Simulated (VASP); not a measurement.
# HfTe3 with r2SCAN + rVV10: from relaxation to properties, part 3 of 6

What structure and properties does r2SCAN + rVV10 give HfTe3, and how near are they to the measured ones? The start is a computed cell from the Materials Project.

VASP 6.6.1; r2SCAN with rVV10; plane waves and PAW (Hf_pv, Te).

Still holding for the runs below: The k-mesh is coarse for a metal.

So far. Step 2 (Relaxing cell and atoms (r2SCAN + rVV10)): It ends with a largest force of 0.009 eV/Å and a pressure of 0.01 GPa. Step 3 (Second relaxation): It ends with a largest force of 0.009 eV/Å and a pressure of 0.00 GPa. The volume moved by under 0.01 %: the run met its threshold at the first step.

## Step 4: Density, ELF and potential (r2SCAN + rVV10)

The relaxed cell gets a fresh self-consistent run, on a basis set for its own volume, to fix the density and to check the remaining stress.

Input file INCAR:

```
SYSTEM = HfTe3
PREC = Accurate
ENCUT = 400
EDIFF = 1E-06
NELM = 100
ISMEAR = 0
SIGMA = 0.05
LREAL = .FALSE.
ALGO = Normal
METAGGA = R2SCAN
LUSE_VDW = .TRUE.
IVDW_NL = 2
BPARAM = 11.95
CPARAM = 0.0093
LASPH = .TRUE.
NBANDS = 36
LORBIT = 11
LWAVE = .FALSE.
LCHARG = .TRUE.
ISIF = 2
LELF = .TRUE.
LVHAR = .TRUE.
```

Input file POSCAR:

```
HfTe3
1.0
    5.9587314470      0.0000000000      0.0103962892
    0.0000000000      3.8561908676      0.0000000000
   -1.4040662706      0.0000000000     10.0637008043
Hf Te
2 6
Direct
    0.2903049923      0.7500000000      0.1683300123
    0.7096950077      0.2500000000      0.8316699877
    0.4277716129      0.7500000000      0.6698694873
    0.5722283871      0.2500000000      0.3301305127
    0.7635258343      0.7500000000      0.0539054938
    0.2364741657      0.2500000000      0.9460945062
    0.9114291329      0.7500000000      0.6656667819
    0.0885708671      0.2500000000      0.3343332181
```

Input file KPOINTS:

```
Automatic mesh
0
Gamma
4 5 2
0 0 0
```

The projector-augmented-wave data sets are Hf_pv and Te (PBE family, release 64).

Run with:

```bash
$ mpirun -np 4 vasp_std
```

The log of the run:

```text
[banner, memory and clock lines left out]
running    4 mpi-ranks, on    1 nodes
 distrk:  each k-point on    4 cores,    1 groups
 distr:  one band on    1 cores,    4 groups

 POSCAR found type information on POSCAR HfTe
 POSCAR found :  2 types and       8 ions
 [... a notice as in an earlier step ...]

 [... a notice as in an earlier step ...]

 LDA part: xc-table for (None), standard interpolation
 POSCAR, INCAR and KPOINTS ok, starting setup
 FFT: planning ... GRIDC
 FFT: planning ... GRID_SOFT
 FFT: planning ... GRID
 WAVECAR not read
 entering main loop
       N       E                     dE             d eps       ncg     rms          rms(c)
Total rVV10 correction in eV:      1.2620102    78.2973286
DAV:   1     0.467715770368E+02    0.46772E+02   -0.22026E+04  1392   0.112E+03
[... 1 cycle as in an earlier step ...]
DAV:   3    -0.258118782796E+03   -0.20393E+02   -0.20052E+02  1564   0.549E+01
DAV:   4    -0.258655832565E+03   -0.53705E+00   -0.53375E+00  1712   0.101E+01
[... 1 cycle as in an earlier step ...]
Total rVV10 correction in eV:      1.2570645    78.2973277
[... 1 cycle as in an earlier step ...]
Total rVV10 correction in eV:      1.2668303    78.2973277
DAV:   7    -0.247263286568E+03   -0.11854E+00   -0.18704E+00  1664   0.576E+00    0.728E+00
Total rVV10 correction in eV:      1.2694021    78.2973277
DAV:   8    -0.247241394379E+03    0.21892E-01   -0.24656E-01  1596   0.183E+00    0.222E+00
Total rVV10 correction in eV:      1.2712871    78.2973277
DAV:   9    -0.247233106887E+03    0.82875E-02   -0.45798E-02  1648   0.876E-01    0.756E-01
Total rVV10 correction in eV:      1.2716626    78.2973277
DAV:  10    -0.247232777607E+03    0.32928E-03   -0.79918E-03  1604   0.349E-01    0.335E-01
Total rVV10 correction in eV:      1.2719937    78.2973277
DAV:  11    -0.247232845172E+03   -0.67565E-04   -0.68369E-04  1640   0.100E-01    0.162E-01
Total rVV10 correction in eV:      1.2721537    78.2973277
[... 1 cycle as in an earlier step ...]
Total rVV10 correction in eV:      1.2722774    78.2973277
DAV:  13    -0.247232858647E+03    0.42745E-06   -0.32115E-05  1688   0.219E-02    0.449E-02
Total rVV10 correction in eV:      1.2722510    78.2973277
DAV:  14    -0.247232858556E+03    0.90939E-07   -0.42500E-06  1492   0.775E-03
Total rVV10 correction in eV:      1.2722711    78.2973277
Total rVV10 correction in eV:      1.2722719    78.2973277
   1 F= -.24723286E+03 E0= -.24722993E+03  d E =-.585933E-02
```

The job ended after 69 s (4 MPI ranks of Intel Xeon 6975P-C (Granite Rapids), shared host; peak memory 1 GiB).

OUTCAR, selected parts (step 4):

```text
 Found     18 irreducible k-points:

   NELECT =      56.0000    total number of electrons

 E-fermi :   5.8730

  Total        0.0452627     -0.0246296     -0.0000484      0.0000000      0.0000000      0.0242605
  in kB        0.3135273     -0.1706052     -0.0003352      0.0000000      0.0000000      0.1680487
  external PRESSURE =       0.0475290 kB  Pullay stress =       0.0000000 kB

 POSITION                                       TOTAL-FORCE (eV/Angst)
 -----------------------------------------------------------------------------------
      1.49350      2.89214      1.69704        -0.009054     -0.000000     -0.002493
      3.06116      0.96405      8.37706         0.009054      0.000000      0.002493
      1.60844      2.89214      6.74581         0.004370      0.000000     -0.005937
      2.94623      0.96405      3.32828        -0.004370     -0.000000      0.005937
      4.47396      2.89214      0.55043         0.000945      0.000000      0.005262
      0.08071      0.96405      9.52367        -0.000945      0.000000     -0.005262
      4.49632      2.89214      6.70855        -0.000100      0.000000      0.000481
      0.05834      0.96405      3.36555         0.000100      0.000000     -0.000481
 -----------------------------------------------------------------------------------
    total drift:                                0.000000      0.000000      0.000000

  FREE ENERGIE OF THE ION-ELECTRON SYSTEM (eV)
  ---------------------------------------------------
  free  energy   TOTEN  =      -247.2328585558 eV

  energy  without entropy=     -247.2269992212  energy(sigma->0) =     -247.22992889

[... 17 parts as in an earlier step ...]
```

Numbers from this step:

```yaml
scf_cycles: 14
```

Valence electrons inside each PAW sphere by angular momentum. Sphere charges, by row:

| atom | s (e) | p (e) | d (e) | tot (e) |
| --- | --- | --- | --- | --- |
| Hf1 | 0.278 | 6.353 | 1.492 | 8.123 |
| Hf2 | 0.278 | 6.353 | 1.492 | 8.123 |
| Te3 | 1.406 | 1.983 | 0.047 | 3.436 |
| Te4 | 1.406 | 1.983 | 0.047 | 3.436 |
| Te5 | 1.371 | 2.038 | 0.038 | 3.448 |
| Te6 | 1.371 | 2.038 | 0.038 | 3.448 |
| Te7 | 1.406 | 1.98 | 0.046 | 3.432 |
| Te8 | 1.406 | 1.98 | 0.046 | 3.432 |

Valence density in the ac plane at fractional y = 0.250, with atoms of Hf and Te within 0.2 Å of it. It is the smooth field of the valence electrons, not physical close to the nuclei.

Values in e/Å³, 13 rows by 16 columns, each cell a mean:
```
 0.3  0.5  0.4 -0.1 -0.2  0.3  0.5  0.3  0.2  0.1  0.2  0.3  0.3  0.2  0.1  0.1
 0.3  0.4  0.5  0.4  0.4  0.5  0.4  0.2  0.2  0.7  1.9  2.6  2.4  1.2  0.3  0.2
 0.1  0.1  0.1  0.2  0.2  0.1  0.1  0.1  0.2  1.0  2.4  3.0  2.4  1.1  0.2  0.1
 0.1  0.0  0.0  0.0  0.0  0.1  0.1  0.1  0.1  0.2  0.3  0.4  0.3  0.2  0.1  0.1
 0.0  0.0  0.0  0.0  0.0  0.1  0.1  0.1  0.1  0.1  0.1  0.1  0.1  0.1  0.1  0.1
 0.0  0.0  0.0  0.0  0.0  0.0  0.0  0.0  0.0  0.0  0.0  0.0  0.0  0.0  0.0  0.0
 0.1  0.1  0.1  0.1  0.1  0.1  0.0  0.1  0.1  0.1  0.1  0.1  0.1  0.0  0.0  0.1
 0.4  0.4  0.4  0.4  0.3  0.2  0.2  0.3  0.4  0.4  0.5  0.4  0.2  0.1  0.2  0.3
 0.2 -0.2  0.0  0.4  0.4  0.3  0.4  0.5  0.1 -0.2  0.2  0.5  0.4  0.3  0.3  0.5
 0.4  0.4  0.4  0.4  0.3  0.3  0.3  0.5  0.4  0.4  0.4  0.3  0.2  0.2  0.2  0.4
 0.2  0.2  0.2  0.2  0.1  0.1  0.2  0.2  0.2  0.2  0.1  0.1  0.1  0.1  0.1  0.1
 0.1  0.1  0.1  0.2  0.2  0.2  0.1  0.1  0.1  0.0  0.0  0.1  0.1  0.1  0.0  0.0
 0.1  0.2  0.4  0.4  0.4  0.4  0.3  0.2  0.1  0.1  0.1  0.1  0.1  0.1  0.1  0.1
```
Columns run along a (6.0 Å), rows up along c (10.2 Å). Atoms in or near the plane, at fractional coordinates: Hf at (0.71, 0.83), Te at (0.57, 0.33), Te at (0.24, 0.95), Te at (0.09, 0.33).

Electrostatic potential energy in the ac plane at fractional y = 0.250, with atoms of Hf and Te within 0.2 Å of it. With pseudopotentials it is smooth inside the atoms' cores, unlike the true potential.

Values in eV, 13 rows by 16 columns, each cell a mean:
```
 -1 -22 -70 -90 -90 -75 -28  -2   1  -1  -4  -6  -6  -4  -1   1
  0 -10 -35 -53 -48 -26  -5   0  -4 -13 -19 -22 -21 -16  -9  -1
  3   3   1   1   1   2   2   0  -7 -15 -21 -23 -21 -15  -7   0
  4   4   4   4   4   4   3   2  -1  -5  -8  -9  -7  -3   1   3
  4   4   4   4   4   4   4   4   3   3   3   3   3   3   4   4
  5   5   5   5   5   5   4   5   5   5   5   5   5   4   4   4
  3   2   2   3   4   4   4   4   3   3   3   3   4   4   4   4
-27 -43 -42 -23  -5   1   0  -8 -29 -40 -34 -14  -1   2   1  -6
-82 -90 -88 -59 -15  -3 -10 -52 -87 -90 -84 -46  -8  -1  -5 -39
-42 -50 -39 -16  -2  -1  -5 -26 -51 -54 -37 -12  -1   1  -2 -16
  1   1   1   2   2   2   2   1   1   1   2   3   4   4   3   2
  4   3   3   1   1   1   2   3   4   4   4   4   4   4   4   4
  2  -2 -16 -35 -41 -29  -8   0   3   4   3   3   3   3   3   4
```
Columns run along a (6.0 Å; values clipped at the 3rd and 97th percentile), rows up along c (10.2 Å). Atoms in or near the plane, at fractional coordinates: Hf at (0.71, 0.83), Te at (0.57, 0.33), Te at (0.24, 0.95), Te at (0.09, 0.33).

ELF in the ac plane at fractional y = 0.250, with atoms of Hf and Te within 0.2 Å of it. It is the smooth field of the valence electrons, not physical close to the nuclei.

Ten even steps from '_' (0.01) to '@' (0.92), each cell a mean:
```
##%%%%**++##%%%%**::............--
@@@@%%**++##@@@@##::....::::....++
@@@@@@%%%%@@@@@@++..--==--====..==
**%%@@@@@@%%%%++..::==..__::==..::
::==++**++==--..__::==....----____
____......____..__..--====--..__..
____________........__............
____________....::..______........
______________......______......__
__________________________________
__________________________________
::======::______..::----..________
##@@@@%%**::..::**%%%%%%**--__..==
@@@@@@@@%%++--**%%@@@@@@@@++::--##
@@@@%%%%%%++++##%%@@@@@@@@**==**%%
##****####++**####****%%%%##++##%%
##********++++********%%%%**++##%%
%%%%%%##++==++##%%%%%%%%##====**%%
%%%%%%**==--==##%%%%%%**==::::==**
==++++--::::--==**++==::..____..::
......::----::::....______________
__..--++####++::__________________
..--**%%%%%%##++..____....::..____
--**%%%%%%%%%%##==..__..::::......
```
Columns run along a (6.0 Å), rows up along c (10.2 Å). Atoms in or near the plane, at fractional coordinates: Hf at (0.71, 0.83), Te at (0.57, 0.33), Te at (0.24, 0.95), Te at (0.09, 0.33).

In this run the pressure is 0.00 GPa, small enough to go on.

(Part 3 of 6 ends here.)

[Lines on the potential files, build, host, timing and source positions are cut from VASP's logs without a mark.]

[Logs are printed without paths, hosts, clocks, repeated set-up lines and the standing remarks that a program may print on its own settings, such as how far it seeks lower states.]

[Hosts, paths, dates, database ids (printed as entryN), source tags and the programs' standing remarks are cut or masked in the printed files.]

[A measured line is paired with the nearest computed mode of its activity, which favours agreement.]

[In band tables of VASP the shares of atoms and orbitals are scaled to a sum of 1 inside the atoms' spheres.]
